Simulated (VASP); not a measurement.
# TeRu (P-6m2) in VASP: further runs

One crystal, TeRu, is run at these levels: LDA+U; tasks: single point.

Everything below comes from runs of VASP 6.6.1. Logs are shortened: lines on timing, memory, paths and dates and some standing lists are left out, and cuts for length are marked.

## 1. Starting point

Symmetry: P-6m2, No. 187, hexagonal system. Conventional cell: a = 3.795 Å, b = 3.795 Å, c = 3.704 Å, α = 90.00°, β = 90.00°, γ = 120.00°. Around Ru (site symmetry -6m2) lie 6 Te at 2.87 Å. Around Te (site symmetry -6m2) lie 6 Ru at 2.87 Å.

The cell comes from a database or a generator and needn't be the stable form of this composition.

## 2. Single point, LDA+U, collinear spin, ferrimagnetic start

Contents of INCAR:

```
PREC = Accurate ; ENCUT = 520
EDIFF = 1E-6 ; ISMEAR = 0
SIGMA = 0.05 ; LREAL = False
LASPH = True ; NELM = 100
ALGO = Fast ; ISIF = 2
LWAVE = False ; LCHARG = True
ISPIN = 2 ; MAGMOM = 1 -0.5 0 0
LORBIT = 11 ; LMAXMIX = 4
LDAU = True ; LDAUTYPE = 2
LDAUL = 2 -1 ; LDAUU = 2 0
LDAUJ = 0 0 ; LDAUPRINT = 1
LELF = True ; LVHAR = True
NBANDS = 32
```

Contents of KPOINTS:

```
regular mesh
0
Gamma
  5 3 5
```

Contents of POSCAR:

```
TeRu
1.0
    1.8975414400      3.2866381900      0.0000000000
   -5.6926243400      3.2866381900      0.0000000000
    0.0000000000      0.0000000000      3.7038128800
Ru Te
2 2
Direct
    0.0000000000      0.0000000000      0.0000000000
    0.5000000000      0.5000000000      0.0000000000
    0.5000000000      0.8333333333      0.5000000000
    0.0000000000      0.3333333333      0.5000000000
```

Potentials or basis: VASP PAW LDA potentials, release 64 (Ru_pv, Te).

Command:

```bash
> cat potpaw_LDA.64/Ru_pv/POTCAR potpaw_LDA.64/Te/POTCAR > POTCAR
> mpirun -np 1 vasp_std > vasp.out
```

OUTCAR:

```text
PREC = Accurate
   ENCUT = 520
   EDIFF = 1E-6
   ISMEAR = 0
   LREAL = False
   LASPH = True
   NELM = 100
   ISIF = 2
   ISPIN = 2
   LORBIT = 11

 ion  position               nearest neighbor table
   1  0.000  0.000  0.000-   3 2.87   3 2.87   3 2.87   3 2.87   4 2.87   4 2.87
   2  0.500  0.500  0.000-   4 2.87   4 2.87   4 2.87   4 2.87   3 2.87   3 2.87
   3  0.500  0.833  0.500-   1 2.87   1 2.87   1 2.87   1 2.87   2 2.87   2 2.87
   4  0.000  0.333  0.500-   2 2.87   2 2.87   2 2.87   2 2.87   1 2.87   1 2.87

  LATTYP: Found a simple orthorhombic cell.
 ALAT       =     3.7038128800
 B/A-ratio  =     1.0246421751
 C/A-ratio  =     1.7747323098

  Lattice vectors:

 A1 = (   0.0000000000,   0.0000000000,   3.7038128800)
 A2 = (   1.8975414400,   3.2866381900,   0.0000000000)
 A3 = (  -5.6926243400,   3.2866381900,   0.0000000000)

Analysis of symmetry for initial positions (statically):
=====================================================================
 Subroutine PRICEL returns following result:

  LATTYP: Found a hexagonal cell.
 ALAT       =     3.7950828856
 C/A-ratio  =     0.9759504579

  Lattice vectors:

 A1 = (  -1.8975414400,  -3.2866381900,   0.0000000000)
 A2 = (   3.7950828900,   0.0000000000,   0.0000000000)
 A3 = (   0.0000000000,   0.0000000000,   3.7038128800)

   2 primitive cells build up your supercell.

 Routine SETGRP: Setting up the symmetry group for a
 simple orthorhombic supercell.

 Subroutine GETGRP returns: Found  4 space group operations
 (whereof  4 operations were pure point group operations)
 out of a pool of  8 trial point group operations.

The static configuration has the point symmetry C_2v.

Analysis of symmetry for dynamics (positions and initial velocities):
=====================================================================
 Subroutine PRICEL returns following result:

  LATTYP: Found a hexagonal cell.
 ALAT       =     3.7950828856
 C/A-ratio  =     0.9759504579

  Lattice vectors:

 A1 = (  -1.8975414400,  -3.2866381900,   0.0000000000)
 A2 = (   3.7950828900,   0.0000000000,   0.0000000000)
 A3 = (   0.0000000000,   0.0000000000,   3.7038128800)

   2 primitive cells build up your supercell.

 Routine SETGRP: Setting up the symmetry group for a
 simple orthorhombic supercell.

 Subroutine GETGRP returns: Found  4 space group operations
 (whereof  4 operations were pure point group operations)
 out of a pool of  8 trial point group operations.

The dynamic configuration has the point symmetry C_2v.

Analysis of structural, dynamic, and magnetic symmetry:
=====================================================================
 Subroutine PRICEL returns:
 Original cell was already a primitive cell.

 Routine SETGRP: Setting up the symmetry group for a
 simple orthorhombic supercell.

 Subroutine GETGRP returns: Found  4 space group operations
 (whereof  4 operations were pure point group operations)
 out of a pool of  8 trial point group operations.

The overall configuration has the point symmetry C_2v.

 Subroutine INISYM returns: Found  4 space group operations
 (whereof  4 operations are pure point group operations),
 and found     1 'primitive' translations

----------------------------------------------------------------------------------------

                                     Primitive cell

  volume of cell :      92.3958

  direct lattice vectors                    reciprocal lattice vectors
     1.897541440  3.286638190  0.000000000     0.131749428  0.228196704  0.000000000
    -5.692624340  3.286638190  0.000000000    -0.131749428  0.076065568  0.000000000
     0.000000000  0.000000000  3.703812880     0.000000000  0.000000000  0.269992041

  length of vectors
     3.795082886  6.573276388  3.703812880     0.263498856  0.152131135  0.269992041

  position of ions in fractional coordinates (direct lattice)
     0.000000000  0.000000000  0.000000000
     0.500000000  0.500000000  0.000000000
     0.500000000  0.833333333  0.500000000
     0.000000000  0.333333333  0.500000000

  ion indices of the primitive-cell ions
[... 101 lines left out ...]
   AEXX    =    0.0000 exact exchange contribution
   IVDW    =     0    specifies the selected vdW correction
   LEPSILON=     F    determine dielectric tensor
   LRPA    =     F    only Hartree local field effects (RPA)
 spin polarized calculation
 RMM-DIIS sequential band-by-band and
 Gauss-broadening in eV      SIGMA  =   0.05
  energy-cutoff  :      520.00
  volume of cell :       92.40
 maximum number of plane-waves:      2506
   NGX = 15   NGY = 25   NGZ = 13

 number of electron      39.9999997 magnetization      -0.0016852

atom =   1  type =  1  l = 2

 onsite density matrix

spin component  1

  0.7137 -0.0000  0.0021 -0.0000 -0.0019
 -0.0000  0.5053 -0.0000  0.0009 -0.0000
  0.0021 -0.0000  0.8103  0.0000 -0.0012
 -0.0000  0.0009  0.0000  0.5042  0.0000
 -0.0019 -0.0000 -0.0012  0.0000  0.7115

spin component  2

  0.6203 -0.0000  0.0076 -0.0000  0.0084
 -0.0000  0.4492 -0.0000 -0.0023 -0.0000
  0.0076 -0.0000  0.8041  0.0000 -0.0044
 -0.0000 -0.0023  0.0000  0.4519 -0.0000
  0.0084 -0.0000 -0.0044 -0.0000  0.6300

 occupancies and eigenvectors

  o =  0.4479  v =  0.0000  0.0000  0.0000  0.0000  0.0000 -0.0000 -0.8660  0.0000 -0.5000 -0.0000      0.0000  0.0000  0.0000  0.0000  0.0000  0.0000  0.0000  0.0000  0.0000  0.0000
  o =  0.4532  v =  0.0000  0.0000  0.0000  0.0000  0.0000 -0.0000  0.5000 -0.0000 -0.8660  0.0000      0.0000  0.0000  0.0000  0.0000  0.0000  0.0000  0.0000  0.0000  0.0000  0.0000
  o =  0.5036  v = -0.0000  0.5000  0.0000 -0.8660 -0.0000  0.0000  0.0000  0.0000  0.0000  0.0000      0.0000  0.0000  0.0000  0.0000  0.0000  0.0000  0.0000  0.0000  0.0000  0.0000
  o =  0.5058  v = -0.0000 -0.8660 -0.0000 -0.5000  0.0000  0.0000  0.0000  0.0000  0.0000  0.0000      0.0000  0.0000  0.0000  0.0000  0.0000  0.0000  0.0000  0.0000  0.0000  0.0000
  o =  0.6150  v =  0.0000  0.0000  0.0000  0.0000  0.0000 -0.8651 -0.0000  0.0465  0.0000  0.4995      0.0000  0.0000  0.0000  0.0000  0.0000  0.0000  0.0000  0.0000  0.0000  0.0000
  o =  0.6348  v =  0.0000  0.0000  0.0000  0.0000  0.0000 -0.5000  0.0000  0.0000 -0.0000 -0.8660      0.0000  0.0000  0.0000  0.0000  0.0000  0.0000  0.0000  0.0000  0.0000  0.0000
  o =  0.7104  v = -0.5000 -0.0000  0.0000  0.0000 -0.8660  0.0000  0.0000  0.0000  0.0000  0.0000      0.0000  0.0000  0.0000  0.0000  0.0000  0.0000  0.0000  0.0000  0.0000  0.0000
  o =  0.7148  v =  0.8658 -0.0000 -0.0252  0.0000 -0.4998  0.0000  0.0000  0.0000  0.0000  0.0000      0.0000  0.0000  0.0000  0.0000  0.0000  0.0000  0.0000  0.0000  0.0000  0.0000
  o =  0.8045  v =  0.0000  0.0000  0.0000  0.0000  0.0000 -0.0403 -0.0000 -0.9989 -0.0000  0.0233      0.0000  0.0000  0.0000  0.0000  0.0000  0.0000  0.0000  0.0000  0.0000  0.0000
  o =  0.8104  v = -0.0218  0.0000 -0.9997  0.0000  0.0126  0.0000  0.0000  0.0000  0.0000  0.0000      0.0000  0.0000  0.0000  0.0000  0.0000  0.0000  0.0000  0.0000  0.0000  0.0000

atom =   2  type =  1  l = 2

 onsite density matrix

spin component  1

  0.6203  0.0000  0.0076  0.0000  0.0084
  0.0000  0.4492 -0.0000 -0.0023 -0.0000
  0.0076 -0.0000  0.8041 -0.0000 -0.0044
  0.0000 -0.0023 -0.0000  0.4519  0.0000
  0.0084 -0.0000 -0.0044  0.0000  0.6300

spin component  2

  0.7137 -0.0000  0.0021  0.0000 -0.0019
 -0.0000  0.5052 -0.0000  0.0009 -0.0000
  0.0021 -0.0000  0.8103 -0.0000 -0.0012
  0.0000  0.0009 -0.0000  0.5042  0.0000
 -0.0019 -0.0000 -0.0012  0.0000  0.7115

 occupancies and eigenvectors

  o =  0.4479  v = -0.0000  0.8660  0.0000  0.5000 -0.0000  0.0000  0.0000  0.0000  0.0000  0.0000      0.0000  0.0000  0.0000  0.0000  0.0000  0.0000  0.0000  0.0000  0.0000  0.0000
  o =  0.4532  v =  0.0000 -0.5000 -0.0000  0.8660  0.0000  0.0000  0.0000  0.0000  0.0000  0.0000      0.0000  0.0000  0.0000  0.0000  0.0000  0.0000  0.0000  0.0000  0.0000  0.0000
  o =  0.5036  v =  0.0000  0.0000  0.0000  0.0000  0.0000  0.0000  0.5000 -0.0000 -0.8660  0.0000      0.0000  0.0000  0.0000  0.0000  0.0000  0.0000  0.0000  0.0000  0.0000  0.0000
  o =  0.5058  v =  0.0000  0.0000  0.0000  0.0000  0.0000 -0.0000 -0.8660  0.0000 -0.5000 -0.0000      0.0000  0.0000  0.0000  0.0000  0.0000  0.0000  0.0000  0.0000  0.0000  0.0000
  o =  0.6151  v = -0.8651 -0.0000  0.0463 -0.0000  0.4995  0.0000  0.0000  0.0000  0.0000  0.0000      0.0000  0.0000  0.0000  0.0000  0.0000  0.0000  0.0000  0.0000  0.0000  0.0000
  o =  0.6348  v =  0.5000 -0.0000 -0.0000 -0.0000  0.8660  0.0000  0.0000  0.0000  0.0000  0.0000      0.0000  0.0000  0.0000  0.0000  0.0000  0.0000  0.0000  0.0000  0.0000  0.0000
  o =  0.7104  v =  0.0000  0.0000  0.0000  0.0000  0.0000 -0.5000  0.0000  0.0000 -0.0000 -0.8660      0.0000  0.0000  0.0000  0.0000  0.0000  0.0000  0.0000  0.0000  0.0000  0.0000
  o =  0.7147  v =  0.0000  0.0000  0.0000  0.0000  0.0000  0.8657  0.0000 -0.0254 -0.0000 -0.4998      0.0000  0.0000  0.0000  0.0000  0.0000  0.0000  0.0000  0.0000  0.0000  0.0000
  o =  0.8045  v = -0.0401  0.0000 -0.9989 -0.0000  0.0232  0.0000  0.0000  0.0000  0.0000  0.0000      0.0000  0.0000  0.0000  0.0000  0.0000  0.0000  0.0000  0.0000  0.0000  0.0000
  o =  0.8104  v =  0.0000  0.0000  0.0000  0.0000  0.0000 -0.0220 -0.0000 -0.9997 -0.0000  0.0127      0.0000  0.0000  0.0000  0.0000  0.0000  0.0000  0.0000  0.0000  0.0000  0.0000

 number of electron      39.9999997 magnetization       0.0002127

 Free energy of the ion-electron system (eV)
  ---------------------------------------------------
  ext. energy  EPLUGINS =         0.00000000
  ---------------------------------------------------
  free energy    TOTEN  =       -21.54787947 eV

  energy without entropy =      -21.54408738  energy(sigma->0) =      -21.54598342

 E-fermi :   8.0413     XC(G=0): -11.1111

 val. band max:        7.9604903776   @ k =   0.4000   0.0000   0.2000
 cond. band min:       8.0474388365   @ k =   0.4000   0.0000   0.2000
 fundamental gap:      0.0869484589
 Fermi energy:         8.0412985399

 spin component 1

 k-point     1 :       0.0000    0.0000    0.0000
  band No.  band energies     occupation
      1     -33.7210      1.00000
      2     -33.6227      1.00000
      3     -33.5913      1.00000
      4     -33.5707      1.00000
      5     -33.3998      1.00000
      6     -33.3799      1.00000
[... 619 lines left out ...]
     31      17.3730      0.00000
     32      18.9086      0.00000
 Fermi energy:         8.0412985399

 spin component 2

 k-point     1 :       0.0000    0.0000    0.0000
  band No.  band energies     occupation
      1     -33.7209      1.00000
      2     -33.6224      1.00000
      3     -33.5912      1.00000
      4     -33.5706      1.00000
      5     -33.3998      1.00000
      6     -33.3799      1.00000
[... 619 lines left out ...]
     31      17.3730      0.00000
     32      18.9086      0.00000

------------------------ aborting loop because EDIFF is reached ----------------------------------------

  FORCE on cell =-STRESS in cart. coord.  units (eV):
  Direction    XX          YY          ZZ          XY          YZ          ZX
  --------------------------------------------------------------------------------------
  -------------------------------------------------------------------------------------
  Total      -10.1039849    -10.2777352    -14.0829978     -0.1504722     -0.0000000      0.0000000
  in kB     -175.2068468   -178.2197420   -244.2044074     -2.6092437     -0.0000000      0.0000000
  external PRESSURE =    -199.2103321 kB  Pullay stress =       0.0000000 kB

 VOLUME and BASIS-vectors are now :
 -----------------------------------------------------------------------------
  energy-cutoff  :      520.00
  volume of cell :       92.40
      direct lattice vectors                 reciprocal lattice vectors
     1.897541440  3.286638190  0.000000000     0.131749428  0.228196704  0.000000000
    -5.692624340  3.286638190  0.000000000    -0.131749428  0.076065568  0.000000000
     0.000000000  0.000000000  3.703812880     0.000000000  0.000000000  0.269992041

 POSITION                                       TOTAL-FORCE (eV/Angst)
 -----------------------------------------------------------------------------------
      0.00000      0.00000      0.00000        -0.034665      0.020014      0.000000
     -1.89754      3.28664      0.00000        -0.034613      0.019984      0.000000
     -3.79508      4.38218      1.85191         0.034671     -0.020017      0.000000
     -1.89754      1.09555      1.85191         0.034607     -0.019980      0.000000
 -----------------------------------------------------------------------------------
    total drift:                               -0.000037      0.000022     -0.000000

  FREE ENERGIE OF THE ION-ELECTRON SYSTEM (eV)
  ---------------------------------------------------
  free  energy   TOTEN  =       -21.5478794708 eV

  energy  without entropy=      -21.5440873758  energy(sigma->0) =      -21.54598342

 total charge

# of ion       s       p       d       tot
------------------------------------------
    1        0.216   6.099   6.152  12.467
    2        0.216   6.099   6.152  12.467
    3        1.364   1.843   0.085   3.292
    4        1.364   1.843   0.085   3.292
--------------------------------------------------
tot          3.159  15.885  12.475  31.519

 magnetization (x)

# of ion       s       p       d       tot
------------------------------------------
    1        0.001   0.001   0.288   0.290
    2       -0.001  -0.001  -0.288  -0.290
    3        0.002  -0.007   0.001  -0.004
    4       -0.002   0.007  -0.001   0.004
--------------------------------------------------
tot          0.000   0.000   0.000   0.000
```

It took 2 min on 1 thread of AMD EPYC 7R43 (Zen 3), shared host; peak memory 0.19 GiB.

Results:

| Item | Value |
| --- | --- |
| Free energy | -21.5479 eV |
| Pressure | -19.9 GPa |
| Largest force | 0.040 eV/Å |
| Band gap on the k mesh | none (metal or under the smearing width) |
| Net moment | 0.00 μB per cell |
| Site moments | Ru +0.29, -0.29; Te -0.00, +0.00 μB |
| Valence electrons inside the program's atomic spheres | Ru 12.47; Te 3.29 |

Forces on the atoms (eV/Å):
```
Ru  -0.035  0.020  0.000
Ru  -0.035  0.020  0.000
Te   0.035 -0.020  0.000
Te   0.035 -0.020  0.000
```

Eigenvalues of the final occupation matrices:
| site | spin | trace | eigenvalues |
| --- | --- | --- | --- |
| site 1 d | 1 | 3.25 | 0.50 0.51 0.71 0.71 0.81 |
| site 1 d | 2 | 2.96 | 0.45 0.45 0.62 0.63 0.80 |
| site 2 d | 1 | 2.96 | 0.45 0.45 0.62 0.63 0.80 |
| site 2 d | 2 | 3.24 | 0.50 0.51 0.71 0.71 0.81 |

Caveat: the U is typed as a test and isn't derived for this compound. The run has no spin-orbit coupling, so splittings on Te are missing.

## 3. Single point, LDA+U, collinear spin, random start

Contents of INCAR:

```
PREC = Accurate ; ENCUT = 520
EDIFF = 1E-6 ; ISMEAR = 0
SIGMA = 0.05 ; LREAL = False
LASPH = True ; NELM = 80
ALGO = Fast ; ISIF = 2
LWAVE = False ; LCHARG = False
ISPIN = 2 ; MAGMOM = -0.09 0
LORBIT = 11 ; LMAXMIX = 4
LDAU = True ; LDAUTYPE = 2
LDAUL = 2 -1 ; LDAUU = 2 0
LDAUJ = 0 0 ; LDAUPRINT = 1
GGA = CA ; NBANDS = 21
```

Contents of KPOINTS:

```
Automatic mesh
0
Gamma
  6 6 5
```

Contents of POSCAR:

```
TeRu
1.0
    3.7950828900      0.0000000000      0.0000000000
   -1.8975414500      3.2866381900      0.0000000000
    0.0000000000      0.0000000000      3.7038128800
Ru Te
1 1
Direct
    0.0000000000      0.0000000000      0.0000000000
    0.6666666667      0.3333333333      0.5000000000
```

Potentials or basis: VASP PAW LDA potentials, release 64 (Ru_pv, Te).

Command:

```bash
> cat potpaw_LDA.64/Ru_pv/POTCAR potpaw_LDA.64/Te/POTCAR > POTCAR
> mpirun -np 1 vasp_std > vasp.out
```

Run time: 27 s. Hardware: 1 thread of AMD EPYC 7R43 (Zen 3), shared host; peak memory 0.13 GiB.

The run converged. Its results:

```yaml
Free_energy: -10.7795 eV
Pressure: -20.2 GPa
Band_gap_on_the_k_mesh: none (metal or under the smearing width)
Net_moment: 0.00 μB per cell
Valence_electrons_inside_the_program's_atomic_spheres: Ru 12.47; Te 3.29
```

Stress tensor (GPa, compression positive):
```
-17.62   0.00   0.00
  0.00 -17.62   0.00
  0.00   0.00 -25.44
```

Levels at points of the mesh, in eV from the Fermi level:
Spin up:
| k point | band 6 | band 7 | band 8 | band 9 | band 10 | band 11 | band 12 | band 13 | band 14 | band 15 |
| --- | --- | --- | --- | --- | --- | --- | --- | --- | --- | --- |
| (0.00, 0.00, 0.00) | -2.80 | -2.75 | -1.41 | -0.84 | -0.84 | 1.72 | 1.72 | 2.74 | 6.26 | 6.98 |
| (0.50, 0.00, 0.00) | -3.01 | -2.44 | -2.04 | -0.99 | -0.28 | -0.27 | 2.45 | 3.93 | 6.13 | 8.05 |
Spin down:
| k point | band 8 | band 9 | band 10 | band 11 | band 12 | band 13 |
| --- | --- | --- | --- | --- | --- | --- |
| (0.00, 0.00, 0.00) | -1.41 | -0.84 | -0.84 | 1.72 | 1.72 | 2.74 |
| (0.50, 0.00, 0.00) | -2.04 | -0.99 | -0.28 | -0.27 | 2.45 | 3.93 |

Eigenvalues of the final occupation matrices:
```tsv
site	spin	trace	eigenvalues
site 1 d	1	3.10	0.47 0.47 0.68 0.68 0.80
site 1 d	2	3.10	0.47 0.47 0.68 0.68 0.80
```

Caveat: the U is typed as a test and isn't derived for this compound. The state reached can hang on the start; a lower one may exist.

## 4. Single point, LDA+U, collinear spin, ferromagnetic start

Contents of INCAR:

```
PREC = Accurate
ENCUT = 520
EDIFF = 1E-6
ISMEAR = 0
SIGMA = 0.05
LREAL = F
LASPH = T
NELM = 80
ALGO = Fast
ISIF = 2
LWAVE = F
LCHARG = F
ISPIN = 2
MAGMOM = 1 0
LORBIT = 11
NUPDOWN = 4
LMAXMIX = 4
LDAU = T
LDAUTYPE = 2
LDAUL = 2 -1
LDAUU = 2 0
LDAUJ = 0 0
LDAUPRINT = 1
```

Contents of KPOINTS:

```
regular mesh
0
Gamma
  6 6 5
```

POSCAR is that of step 3.

Command:

```bash
> cat potpaw_LDA.64/Ru_pv/POTCAR potpaw_LDA.64/Te/POTCAR > POTCAR
> mpirun -np 1 vasp_std > vasp.out
```

It took 22 s on 1 thread of AMD EPYC 7R43 (Zen 3), shared host; peak memory 0.13 GiB.

It converged, with:

```
Free energy                                           : -9.3779 eV
Pressure                                              : 0.3 GPa
Net moment                                            : 4.00 μB per cell
Site moments                                          : Ru +3.04; Te +0.45 μB
Valence electrons inside the program's atomic spheres : Ru 12.25; Te 3.44
```

Stress tensor (GPa, compression positive):
```
 0.64  0.00  0.00
 0.00  0.64  0.00
 0.00  0.00 -0.50
```

Eigenvalues of the final occupation matrices:
| site | spin | trace | eigenvalues |
| --- | --- | --- | --- |
| site 1 d | 1 | 4.40 | 0.87 0.87 0.88 0.89 0.89 |
| site 1 d | 2 | 1.48 | 0.27 0.29 0.29 0.31 0.31 |

Caveat: the moment is held away from its start; the total moment is fixed, so each spin has its own Fermi level; the U is typed as a test and isn't derived for this compound.

## 5. The runs side by side

```tsv
spin	fixed moment (μB)	k mesh	supercell matrix	further INCAR settings	gap on the mesh (eV)	pressure (GPa)	moment (μB)
collinear, ferrimagnetic start	-	5 × 3 × 5	[1, 1, 0, -1, 1, 0, 0, 0, 1]	ALGO = Fast; EDIFF = 1e-06; NBANDS = 32	none	-19.9	0.00
collinear, random start	-	6 × 6 × 5	-	ALGO = Fast; EDIFF = 1e-06; NBANDS = 21	none	-20.2	0.00
collinear, ferromagnetic start	4	6 × 6 × 5	-	ALGO = Fast; EDIFF = 1e-06	-	0.3	4.00
```

Alike in all rows: task single point; level LDA+U; potentials or basis VASP PAW LDA potentials, release 64 (Ru_pv, Te); Ru d U = 2 eV; cell as given; cutoff (eV) 520; smearing gaussian 0.05 eV.

Caveats: the U is typed as a test and isn't derived for this compound; the moment is held away from its start (some runs); the total moment is fixed, so each spin has its own Fermi level (some runs).

Total energies depend on the potentials used, so only differences within one code and one set of settings carry meaning.
